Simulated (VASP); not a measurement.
# Mo2WS6 (P-3m1) in VASP: single point with PBEsol

Aim: the single point of Mo2WS6 with PBEsol.

Everything below comes from runs of VASP 6.6.1. Logs are shortened: lines on timing, memory, paths and dates and some standing lists are left out, and cuts for length are marked.

## Step 1: The cell of the first run

It takes space group P-3m1 (No. 164, trigonal). The conventional cell has a = 7.458 Å, b = 7.458 Å, c = 3.023 Å, α = 90.00°, β = 90.00°, γ = 120.00°. Within 3.1 Å of Mo (site symmetry 3m) lie 6 S at 2.36 to 2.38 Å and 2 Mo at 3.02 Å. W (site symmetry -3m) has 12 S at 2.55 to 3.48 Å and 2 W at 3.02 Å within 3.5 Å. S (site symmetry m) has 2 Mo at 2.36 to 2.38 Å and 1 W at 2.55 Å and 8 S at 2.75 to 3.16 Å within 3.2 Å.

## Step 2: Single point, PBEsol

INCAR reads:

```
SYSTEM = Mo2WS6
PREC = Accurate
ENCUT = 500
EDIFF = 1E-6
ISMEAR = -1
SIGMA = 0.03
LREAL = .False.
LASPH = .True.
NELM = 120
ALGO = Normal
ISIF = 2
LWAVE = .False.
LCHARG = .False.
GGA = PS
NBANDS = 49
GGA_COMPAT = .False.
```

KPOINTS reads:

```
regular mesh
0
Gamma
  6 6 4
  0 0 0
```

POSCAR reads:

```
Mo2WS6
1.0
    7.4582897173      0.0000000030      0.0000000000
   -3.7291448612      6.4590683624      0.0000000000
    0.0000000000      0.0000000000      3.0228978743
Mo W S
2 1 6
Direct
    0.6666666667      0.3333333333      0.2011412704
    0.3333333333      0.6666666667      0.7988587296
    0.0000000000      0.0000000000      0.5000000000
    0.8077543802      0.1922456198      0.6958670793
    0.8077543802      0.6155087604      0.6958670793
    0.3844912396      0.1922456198      0.6958670793
    0.1922456198      0.8077543802      0.3041329207
    0.1922456198      0.3844912396      0.3041329207
    0.6155087604      0.8077543802      0.3041329207
```

Potentials or basis: VASP PAW PBE potentials, release 64 (Mo_sv, W_sv, S).

Command:

```bash
cat potpaw_PBE.64/Mo_sv/POTCAR potpaw_PBE.64/W_sv/POTCAR potpaw_PBE.64/S/POTCAR > POTCAR
mpirun -np 1 vasp_std > vasp.out
```

OUTCAR:

```text
SYSTEM = Mo2WS6
   PREC = Accurate
   ENCUT = 500
   EDIFF = 1E-6
   ISMEAR = -1
   LREAL = .False.
   LASPH = .True.
   NELM = 120
   ISIF = 2
   GGA = PS

 ion  position               nearest neighbor table
   1  0.667  0.333  0.201-   4 2.36   5 2.36   6 2.36   4 2.38   5 2.38   6 2.38
   2  0.333  0.667  0.799-   7 2.36   8 2.36   9 2.36   7 2.38   8 2.38   9 2.38
   3  0.000  0.000  0.500-   5 2.55   8 2.55   7 2.55   4 2.55   6 2.55   9 2.55
   4  0.808  0.192  0.696-   1 2.36   1 2.38   3 2.55   9 2.75   8 2.75
   5  0.808  0.616  0.696-   1 2.36   1 2.38   3 2.55   9 2.75   7 2.75
   6  0.384  0.192  0.696-   1 2.36   1 2.38   3 2.55   7 2.75   8 2.75
   7  0.192  0.808  0.304-   2 2.36   2 2.38   3 2.55   6 2.75   5 2.75
   8  0.192  0.384  0.304-   2 2.36   2 2.38   3 2.55   6 2.75   4 2.75
   9  0.616  0.808  0.304-   2 2.36   2 2.38   3 2.55   4 2.75   5 2.75

  LATTYP: Found a hexagonal cell.
 ALAT       =     7.4582897173
 C/A-ratio  =     0.4053071131

  Lattice vectors:

 A1 = (   7.4582897173,   0.0000000030,   0.0000000000)
 A2 = (  -3.7291448612,   6.4590683624,   0.0000000000)
 A3 = (   0.0000000000,   0.0000000000,   3.0228978743)

Analysis of symmetry for initial positions (statically):
=====================================================================
 Subroutine PRICEL returns:
 Original cell was already a primitive cell.

 Routine SETGRP: Setting up the symmetry group for a
 hexagonal supercell.

 Subroutine GETGRP returns: Found 12 space group operations
 (whereof 12 operations were pure point group operations)
 out of a pool of 24 trial point group operations.

The static configuration has the point symmetry D_3d.

Analysis of symmetry for dynamics (positions and initial velocities):
=====================================================================
 Subroutine PRICEL returns:
 Original cell was already a primitive cell.

 Routine SETGRP: Setting up the symmetry group for a
 hexagonal supercell.

 Subroutine GETGRP returns: Found 12 space group operations
 (whereof 12 operations were pure point group operations)
 out of a pool of 24 trial point group operations.

The dynamic configuration has the point symmetry D_3d.

 Subroutine INISYM returns: Found 12 space group operations
 (whereof 12 operations are pure point group operations),
 and found     1 'primitive' translations

----------------------------------------------------------------------------------------

                                     Primitive cell

  volume of cell :     145.6239

  direct lattice vectors                    reciprocal lattice vectors
     7.458289717  0.000000003  0.000000000     0.134078996  0.077410545  0.000000000
    -3.729144861  6.459068362  0.000000000    -0.000000000  0.154821089  0.000000000
     0.000000000  0.000000000  3.022897874     0.000000000  0.000000000  0.330808397

  length of vectors
     7.458289717  7.458289717  3.022897874     0.154821089  0.154821089  0.330808397

  position of ions in fractional coordinates (direct lattice)
     0.666666667  0.333333333  0.201141270
     0.333333333  0.666666667  0.798858730
     0.000000000  0.000000000  0.500000000
     0.807754380  0.192245620  0.695867079
     0.807754380  0.615508760  0.695867079
     0.384491240  0.192245620  0.695867079
     0.192245620  0.807754380  0.304132921
     0.192245620  0.384491240  0.304132921
     0.615508760  0.807754380  0.304132921

  ion indices of the primitive-cell ions
   primitive index   ion index
                 1           1
                 2           2
                 3           3
                 4           4
                 5           5
                 6           6
                 7           7
                 8           8
                 9           9

----------------------------------------------------------------------------------------

 KPOINTS: regular mesh

Automatic generation of k-mesh.
 Grid dimensions read from file:
 generate k-points for:    6    6    4

 Generating k-lattice:

  Cartesian coordinates                     Fractional coordinates (reciprocal lattice)
     0.022346499  0.012901757  0.000000000     0.166666667 -0.000000000  0.000000000
    -0.000000000  0.025803515  0.000000000     0.000000000  0.166666667  0.000000000
     0.000000000  0.000000000  0.082702099     0.000000000  0.000000000  0.250000000

  Length of vectors
     0.025803515  0.025803515  0.082702099

  Shift w.r.t. Gamma in fractional coordinates (k-lattice)
     0.000000000  0.000000000  0.000000000

 Subroutine IBZKPT returns following result:
 ===========================================

 Found     24 irreducible k-points:

 Following reciprocal coordinates:
            Coordinates               Weight
  0.000000  0.000000  0.000000      1.000000
  0.166667  0.000000  0.000000      6.000000
  0.333333  0.000000  0.000000      6.000000
  0.500000  0.000000  0.000000      3.000000
  0.166667  0.166667  0.000000      6.000000
  0.333333  0.166667  0.000000     12.000000
[... 16 lines left out ...]
  0.333333  0.166667  0.500000     12.000000
  0.333333  0.333333  0.500000      2.000000
   k-points           NKPTS =     24   k-points in BZ     NKDIM =     24   number of bands    NBANDS=     49
   number of dos      NEDOS =    301   number of ions     NIONS =      9
   total plane-waves  NPLWV =  69984
   dimension x,y,z NGX =    54 NGY =   54 NGZ =   24
   dimension x,y,z NGXF=   108 NGYF=  108 NGZF=   48
   ions per type =               2   1   6
   NGX,Y,Z   is equivalent  to a cutoff of  12.04, 12.04, 13.20 a.u.
   NGXF,Y,Z  is equivalent  to a cutoff of  24.07, 24.07, 26.40 a.u.
 SYSTEM =  Mo2WS6
   PREC   = accura    normal or accurate (medium, high low for compatibility)
   ISTART =      0    job   : 0-new  1-cont  2-samecut
   ICHARG =      2    charge: 1-file 2-atom 10-const
   ISPIN  =      1    spin polarized calculation?
   LNONCOLLINEAR =      F non collinear calculations
   LSORBIT =      F    spin-orbit coupling
   LASPH  =      T    aspherical Exc in radial PAW
   ENCUT  =  500.0 eV  36.75 Ry    6.06 a.u.  13.60 13.60  5.51*2*pi/ulx,y,z
   NELM   =    120;   NELMIN=  2; NELMDL= -5     # of ELM steps
   EDIFF  = 0.1E-05   stopping-criterion for ELM
   LREAL  =      F    real-space projection
   EDIFFG = 0.1E-04   stopping-criterion for IOM
   NSW    =      0    number of steps for IOM
   IBRION =     -1    ionic relax: 0-MD 1-quasi-New 2-CG
   NFREE  =      0    steps in history (QN), initial steepest desc. (CG)
   ISIF   =      2    stress and relaxation
   ISYM   =      2    0-nonsym 1-usesym 2-fastsym
   POTIM  = 0.5000    time-step for ionic-motion
   TEBEG  =    0.0;   TEEND  =   0.0 temperature during run
   PSTRESS=    0.0 pullay stress
   NELECT =      78.0000    total number of electrons
   NUPDOWN=      -1.0000    fix difference up-down
   EMIN   =  10.00;   EMAX   =-10.00  energy-range for DOS
   EFERMI =   0.00;   METHOD = LEGACY
   ISMEAR =    -1;   SIGMA  =   0.03  broadening in eV -4-tet -1-fermi 0-gaus
   EFERMI_NEDOS =   21; number of points for ismear=-14 and -15
   IALGO  =     38    algorithm
   IMIX   =      4    mixing-type and parameters
     AMIX     =   0.40;   BMIX     =  1.00
     AMIX_MAG =   1.60;   BMIX_MAG =  1.00
  volume/ion in A,a.u.               =      16.18       109.19
  Fermi-wavevector in a.u.,A,eV,Ry     =   1.329522  2.512432 24.050046  1.767628
  Thomas-Fermi vector in A             =   2.458678
   LORBIT       =      0    0 simple, 1 ext, 2 COOP (PROOUT), +10 PAW based schemes
   GGA     = PS    functional components
   LHFCALC =     F    Hartree Fock is set to
   AEXX    =    0.0000 exact exchange contribution
   IVDW    =     0    specifies the selected vdW correction
   LEPSILON=     F    determine dielectric tensor
   LRPA    =     F    only Hartree local field effects (RPA)
 non-spin polarized calculation
  energy-cutoff  :      500.00
  volume of cell :      145.62
 maximum number of plane-waves:      3737
   NGX = 27   NGY = 27   NGZ = 11

 number of electron      78.0000004 magnetization

 Free energy of the ion-electron system (eV)
  ---------------------------------------------------
  ext. energy  EPLUGINS =         0.00000000
  ---------------------------------------------------
  free energy    TOTEN  =       -64.12283559 eV

  energy without entropy =      -64.10777308  energy(sigma->0) =      -64.11530434

 E-fermi :   8.9602     XC(G=0): -11.7386

 val. band max:        8.9258914595   @ k =   0.3333   0.1667   0.5000
 cond. band min:       8.9693101425   @ k =   0.3333   0.0000   0.5000
 fundamental gap:      0.0434186830
 Fermi energy:         8.9601872016

 k-point     1 :       0.0000    0.0000    0.0000
  band No.  band energies     occupation
      1     -65.5854      2.00000
      2     -52.6448      2.00000
      3     -52.6446      2.00000
      4     -29.9188      2.00000
      5     -29.9188      2.00000
      6     -29.2743      2.00000
[... 41 lines left out ...]
     48      11.6486      0.00000
     49      11.6486      0.00000

 k-point     2 :       0.1667    0.0000    0.0000
  band No.  band energies     occupation
      1     -65.5854      2.00000
      2     -52.6448      2.00000
      3     -52.6446      2.00000
      4     -29.9188      2.00000
      5     -29.9188      2.00000
      6     -29.2743      2.00000
[... 41 lines left out ...]
     48      11.7876      0.00000
     49      11.8550      0.00000

 k-point     3 :       0.3333    0.0000    0.0000
  band No.  band energies     occupation
      1     -65.5854      2.00000
      2     -52.6448      2.00000
      3     -52.6447      2.00000
      4     -29.9188      2.00000
      5     -29.9188      2.00000
      6     -29.2743      2.00000
[... 1081 lines left out ...]
     48      11.3632      0.00000
     49      12.6454      0.00000

 k-point    24 :       0.3333    0.3333    0.5000
  band No.  band energies     occupation
      1     -65.5704      2.00000
      2     -52.6064      2.00000
      3     -52.6064      2.00000
      4     -29.8856      2.00000
      5     -29.8856      2.00000
      6     -29.5955      2.00000
[... 41 lines left out ...]
     48      11.1137      0.00000
     49      13.3490      0.00000

------------------------ aborting loop because EDIFF is reached ----------------------------------------

  FORCE on cell =-STRESS in cart. coord.  units (eV):
  Direction    XX          YY          ZZ          XY          YZ          ZX
  --------------------------------------------------------------------------------------
  -------------------------------------------------------------------------------------
  Total        0.1766283      0.1766283      0.0497379      0.0000000      0.0000000      0.0000000
  in kB        1.9432924      1.9432924      0.5472244      0.0000000      0.0000000      0.0000000
  external PRESSURE =       1.4779364 kB  Pullay stress =       0.0000000 kB

 VOLUME and BASIS-vectors are now :
 -----------------------------------------------------------------------------
  energy-cutoff  :      500.00
  volume of cell :      145.62
      direct lattice vectors                 reciprocal lattice vectors
     7.458289717  0.000000003  0.000000000     0.134078996  0.077410545  0.000000000
    -3.729144861  6.459068362  0.000000000    -0.000000000  0.154821089  0.000000000
     0.000000000  0.000000000  3.022897874     0.000000000  0.000000000  0.330808397

 POSITION                                       TOTAL-FORCE (eV/Angst)
 -----------------------------------------------------------------------------------
      3.72914      2.15302      0.60803        -0.000000     -0.000000      0.008461
     -0.00000      4.30605      2.41487        -0.000000      0.000000     -0.008461
      0.00000      0.00000      1.51145        -0.000000      0.000000      0.000000
      5.30755      1.24173      2.10354        -0.012939      0.007470      0.004584
      3.72914      3.97561      2.10354         0.000000     -0.014941      0.004584
      2.15074      1.24173      2.10354         0.012939      0.007470      0.004584
     -1.57841      5.21734      0.91936         0.012939     -0.007470     -0.004584
     -0.00000      2.48346      0.91936        -0.000000      0.014941     -0.004584
      1.57841      5.21734      0.91936        -0.012939     -0.007470     -0.004584
 -----------------------------------------------------------------------------------
    total drift:                               -0.000000      0.000000      0.000000

  FREE ENERGIE OF THE ION-ELECTRON SYSTEM (eV)
  ---------------------------------------------------
  free  energy   TOTEN  =       -64.1228355912 eV

  energy  without entropy=      -64.1077730791  energy(sigma->0) =      -64.11530434
```

It took 2.1 min on 1 thread of Intel Xeon Platinum 8375C at 2.90GHz (Ice Lake), shared host; peak memory 0.33 GiB.

Results:

```
Free energy            : -64.1228 eV
Pressure               : 0.1 GPa
Largest force          : 0.016 eV/Å
Band gap on the k mesh : zero (bands 39 and 40 overlap by 0.78 eV)
```

Forces in eV/Å, atoms in the order of the input:
```
Mo   0.000  0.000  0.008
Mo   0.000  0.000 -0.008
W    0.000  0.000  0.000
S   -0.013  0.007  0.005
S    0.000 -0.015  0.005
S    0.013  0.007  0.005
S    0.013 -0.007 -0.005
S    0.000  0.015 -0.005
S   -0.013 -0.007 -0.005
```

Caveat: the k points lie up to 0.52 Å⁻¹ apart, too coarse for converged energies and pressures of a metal; the PAW data sets were made with another functional, which shifts forces and pressure a little; spin-orbit coupling is left out, which moves the levels of the heavy elements.
